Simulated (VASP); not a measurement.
Output of a VASP run:

File OSZICAR:
```
       N       E                     dE             d eps       ncg     rms          rms(c)
DAV:   1     0.158719618864E+03    0.15872E+03   -0.12093E+04  2890   0.120E+03
DAV:   2    -0.400821173751E+02   -0.19880E+03   -0.19698E+03  3840   0.311E+02
DAV:   3    -0.502747724511E+02   -0.10193E+02   -0.10152E+02  4762   0.687E+01
DAV:   4    -0.505542042795E+02   -0.27943E+00   -0.27894E+00  4266   0.966E+00
DAV:   5    -0.505626579958E+02   -0.84537E-02   -0.84515E-02  4646   0.139E+00    0.168E+01
DAV:   6    -0.439752301051E+02    0.65874E+01   -0.58022E+00  4246   0.168E+01    0.695E+00
DAV:   7    -0.393760312852E+02    0.45992E+01   -0.25944E+00  3618   0.107E+01    0.152E+00
DAV:   8    -0.401437210976E+02   -0.76769E+00   -0.17031E+00  3384   0.976E+00    0.241E+00
DAV:   9    -0.403226437246E+02   -0.17892E+00   -0.93722E-02  3840   0.270E+00    0.168E+00
DAV:  10    -0.405332046491E+02   -0.21056E+00   -0.84240E-02  3084   0.236E+00    0.390E-01
DAV:  11    -0.406775921710E+02   -0.14439E+00   -0.65119E-02  2990   0.242E+00    0.174E-01
DAV:  12    -0.406773604166E+02    0.23175E-03   -0.22031E-03  4394   0.385E-01    0.147E-01
DAV:  13    -0.406834470764E+02   -0.60867E-02   -0.71720E-03  3503   0.728E-01    0.140E-01
DAV:  14    -0.406849675088E+02   -0.15204E-02   -0.19500E-03  2920   0.427E-01    0.757E-02
DAV:  15    -0.406848614092E+02    0.10610E-03   -0.75513E-04  2921   0.251E-01    0.454E-02
DAV:  16    -0.406852673202E+02   -0.40591E-03   -0.36619E-04  3196   0.175E-01    0.334E-02
DAV:  17    -0.406852857251E+02   -0.18405E-04   -0.23884E-05  3378   0.411E-02    0.221E-02
DAV:  18    -0.406852949491E+02   -0.92240E-05   -0.41847E-05  3749   0.460E-02    0.858E-03
DAV:  19    -0.406852968684E+02   -0.19194E-05   -0.33422E-06  3434   0.166E-02    0.421E-03
DAV:  20    -0.406853012490E+02   -0.43806E-05   -0.10360E-06  2994   0.962E-03    0.288E-03
DAV:  21    -0.406853032323E+02   -0.19833E-05   -0.80054E-07  3426   0.824E-03    0.211E-03
DAV:  22    -0.406853036055E+02   -0.37317E-06   -0.36953E-07  2919   0.513E-03    0.465E-04
DAV:  23    -0.406853036138E+02   -0.82773E-08   -0.84690E-08  1965   0.281E-03
   1 F= -.40685304E+02 E0= -.40685304E+02  d E =0.000000E+00
       N       E                     dE             ncg
```

### OUTCAR
```
------------------------ aborting loop because EDIFF is reached ----------------------------------------
  FORCE on cell =-STRESS in cart. coord.  units (eV):
  Direction    XX          YY          ZZ          XY          YZ          ZX
  --------------------------------------------------------------------------------------
  Total        0.0067070      0.0067070     -0.0065541      0.0000000      0.0000000      0.0000000
  in kB        0.1610058      0.1610058     -0.1573344      0.0000000      0.0000000      0.0000000
  external PRESSURE =       0.0548924 kB  Pullay stress =       0.0000000 kB
  volume of cell :       66.74
      direct lattice vectors                 reciprocal lattice vectors
     1.700267210  0.981649746  6.664587162     0.294071424  0.169782213  0.050015601
    -1.700267210  0.981649746  6.664587162    -0.294071424  0.169782213  0.050015601
     0.000000000 -1.963299493  6.664587162     0.000000000 -0.339564427  0.050015601
 POSITION                                       TOTAL-FORCE (eV/Angst)
 -----------------------------------------------------------------------------------
      0.00000      0.00000      0.00148         0.000000      0.000000     -0.000129
      0.00000      0.00000      8.37993         0.000000     -0.000000     -0.011305
      0.00000      0.00000      4.95229         0.000000     -0.000000      0.011434
 -----------------------------------------------------------------------------------
    total drift:                                0.000000      0.000000      0.000158
  FREE ENERGIE OF THE ION-ELECTRON SYSTEM (eV)
  ---------------------------------------------------
  free  energy   TOTEN  =       -40.6853036138 eV

  energy  without entropy=      -40.6853036138  energy(sigma->0) =      -40.68530361

 total charge

# of ion       s       p       d       tot
------------------------------------------
    1        2.121   5.983   1.615   9.720
    2        1.608   3.572   0.000   5.180
    3        1.608   3.572   0.000   5.180
--------------------------------------------------
tot          5.338  13.127   1.615  20.080
```
(Selected blocks of OUTCAR.)

POSCAR:
```
ZrCl2
1
    1.7002672101     0.9816497464     6.6645871622
   -1.7002672101     0.9816497464     6.6645871622
    0.0000000000    -1.9632994928     6.6645871622
Zr Cl
1 2
Direct
  0.0000742439   0.0000742439   0.0000742439
  0.4191269883   0.4191269883   0.4191269883
  0.2476917680   0.2476917680   0.2476917680
```

### Question
Write an INCAR and KPOINTS that could have produced this output.

### Answer
Several could match; the one computed here: the input of the run itself, r2SCAN meta-GGA, plane waves, VASP's PBE PAW potentials (set 64).

### KPOINTS_OPT
```
k-points along high-symmetry lines
8
Line-mode
Reciprocal
  0.000000   0.000000   0.000000 ! GAMMA
 -0.500000  -0.500000  -0.500000 ! T

 -0.500000  -0.500000  -0.500000 ! T
 -0.500000  -0.181191  -0.818809 ! H_2

 -0.181191   0.181191  -0.500000 ! H_0
  0.000000   0.000000  -0.500000 ! L

  0.000000   0.000000  -0.500000 ! L
  0.000000   0.000000   0.000000 ! GAMMA

  0.000000   0.000000   0.000000 ! GAMMA
  0.000000   0.340596  -0.340596 ! S_0

 -0.340596   0.000000  -0.659404 ! S_2
 -0.500000   0.000000  -0.500000 ! F

 -0.500000   0.000000  -0.500000 ! F
  0.000000   0.000000   0.000000 ! GAMMA
```

### INCAR
```
ALGO  =  Normal
EDIFF  =  1E-7
ENCUT  =  400
ISIF  =  2
ISMEAR  =  -5
LASPH  =  .TRUE.
LCHARG  =  .FALSE.
LEFG  =  .TRUE.
LMAXMIX  =  4
LMIXTAU  =  .TRUE.
LORBIT  =  11
LREAL  =  .FALSE.
LWAVE  =  .FALSE.
METAGGA  =  R2SCAN
NEDOS  =  601
NELM  =  100
PREC  =  Accurate
SYSTEM  =  ZrCl2
```

KPOINTS:
```
Automatic mesh
0
Gamma
9 9 9
0 0 0
```

POTCAR, in this order: Zr_sv Cl (PBE.64 set). Program: vasp_std.

The structure comes from a computed database's ZrCl2 entry (R3m); how it stands against other phases isn't given here. It was relaxed first.
